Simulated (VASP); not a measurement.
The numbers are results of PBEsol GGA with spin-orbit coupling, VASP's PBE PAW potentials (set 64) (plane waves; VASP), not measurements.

A VASP calculation is set up with these files.

File KPOINTS:
```
Regular mesh
0
G
6 6 3
```

File KPOINTS_OPT:
```
k-points along high-symmetry lines
5
Line-mode
Reciprocal
  0.000000   0.000000   0.000000 ! GAMMA
  0.500000   0.000000   0.000000 ! M

  0.500000   0.000000   0.000000 ! M
  0.333333   0.333333   0.000000 ! K

  0.333333   0.333333   0.000000 ! K
  0.000000   0.000000   0.000000 ! GAMMA

  0.000000   0.000000   0.000000 ! GAMMA
  0.000000   0.000000   0.500000 ! A

  0.000000   0.000000   0.500000 ! A
  0.500000   0.000000   0.500000 ! L

  0.500000   0.000000   0.500000 ! L
  0.333333   0.333333   0.500000 ! H

  0.333333   0.333333   0.500000 ! H
  0.000000   0.000000   0.500000 ! A

  0.500000   0.000000   0.500000 ! L
  0.500000   0.000000   0.000000 ! M

  0.333333   0.333333   0.500000 ! H
  0.333333   0.333333   0.000000 ! K
```

POSCAR:
```
MgSe
4.2174350
  0.9999999830   0.0000000000   0.0000000000
 -0.4999999915   0.8660253273   0.0000000000
  0.0000000000   0.0000000000   1.6115465365
Mg Se
2 2
Cartesian
  0.5000004915   0.2886748204   0.8028839229
 -0.0000005000   0.5773505069   1.6086571912
  0.5000004915   0.2886748204   1.4129925648
 -0.0000005000   0.5773505069   0.6072192965
```

### INCAR
```
SYSTEM = MgSe
PREC = Accurate; ENCUT = 400; LREAL = .False.
LASPH = .True.
EDIFF = 1E-6; NELM = 100; ALGO = Normal
LMAXMIX = 4
ISMEAR = 0; SIGMA = 0.05
GGA = PS; GGA_COMPAT = .False.
MAGMOM = 0 0 0 0 0 0 0 0 0 0 0 0
LSORBIT = .True.
LWAVE = .False.; LCHARG = .False.
```

POTCAR, in this order: Mg Se (PBE.64 set). Program: vasp_ncl.

Output of the run:

### OSZICAR
```
       N       E                     dE             d eps       ncg     rms          rms(c)
DAV:   1     0.631170196746E+02    0.63117E+02   -0.49998E+03  1008   0.859E+02
DAV:   2    -0.103324714884E+02   -0.73449E+02   -0.69305E+02  1424   0.154E+02
DAV:   3    -0.166959042460E+02   -0.63634E+01   -0.63376E+01  1320   0.494E+01
DAV:   4    -0.167813171437E+02   -0.85413E-01   -0.85378E-01  1256   0.689E+00
DAV:   5    -0.167823025143E+02   -0.98537E-03   -0.98530E-03  1256   0.758E-01    0.418E+00
DAV:   6    -0.161470627591E+02    0.63524E+00   -0.11055E+00  1096   0.515E+00    0.257E+00
DAV:   7    -0.160629632648E+02    0.84099E-01   -0.37597E-01  1200   0.305E+00    0.132E+00
DAV:   8    -0.160653335383E+02   -0.23703E-02   -0.57090E-03  1184   0.537E-01    0.637E-01
DAV:   9    -0.160663429828E+02   -0.10094E-02   -0.15513E-03  1152   0.310E-01    0.152E-01
DAV:  10    -0.160663504315E+02   -0.74487E-05   -0.18273E-05  1240   0.328E-02    0.143E-01
DAV:  11    -0.160666441950E+02   -0.29376E-03   -0.77909E-04  1088   0.151E-01    0.481E-02
DAV:  12    -0.160666029974E+02    0.41198E-04   -0.13444E-04  1232   0.594E-02    0.234E-02
DAV:  13    -0.160666020289E+02    0.96854E-06   -0.23289E-05  1112   0.265E-02    0.350E-03
DAV:  14    -0.160666026071E+02   -0.57822E-06   -0.70759E-07   952   0.577E-03
   1 F= -.16066603E+02 E0= -.16066603E+02  d E =-.159201E-13  mag=     0.0000     0.0000     0.0000
       N       E                     dE             ncg
       N       E                     dE             ncg
       N       E                     dE             ncg
```

OUTCAR:
```
------------------------ aborting loop because EDIFF is reached ----------------------------------------
  FORCE on cell =-STRESS in cart. coord.  units (eV):
  Direction    XX          YY          ZZ          XY          YZ          ZX
  --------------------------------------------------------------------------------------
  Total       -0.0252280     -0.0252280      0.0048833     -0.0000000      0.0000000      0.0000000
  in kB       -0.3860772     -0.3860772      0.0747318     -0.0000000      0.0000000      0.0000000
  external PRESSURE =      -0.2324742 kB  Pullay stress =       0.0000000 kB
  volume of cell :      104.69
      direct lattice vectors                 reciprocal lattice vectors
     4.217434928  0.000000000  0.000000000     0.237110949  0.136896080  0.000000000
    -2.108717464  3.652405526  0.000000000     0.000000000  0.273792160  0.000000000
     0.000000000  0.000000000  6.796592767     0.000000000  0.000000000  0.147132546
 POSITION                                       TOTAL-FORCE (eV/Angst)
 -----------------------------------------------------------------------------------
      2.10872      1.21747      3.38611        -0.000000     -0.000000     -0.019746
     -0.00000      2.43494      6.78441        -0.000000      0.000000     -0.019746
      2.10872      1.21747      5.95920         0.000000     -0.000000      0.019746
     -0.00000      2.43494      2.56091        -0.000000      0.000000      0.019746
 -----------------------------------------------------------------------------------
    total drift:                               -0.000751      0.000433     -0.000052
  FREE ENERGIE OF THE ION-ELECTRON SYSTEM (eV)
  ---------------------------------------------------
  free  energy   TOTEN  =       -16.0666026071 eV

  energy  without entropy=      -16.0666026071  energy(sigma->0) =      -16.06660261

 Ion:    1  E_soc:     -0.0000988

 Ion:    2  E_soc:     -0.0000988

 Ion:    3  E_soc:     -0.0352356

 Ion:    4  E_soc:     -0.0352356
```
(Selected blocks of OUTCAR.)

The structure comes from a computed database's MgSe entry (P6_3mc); how it stands against other phases isn't given here. It was relaxed first.
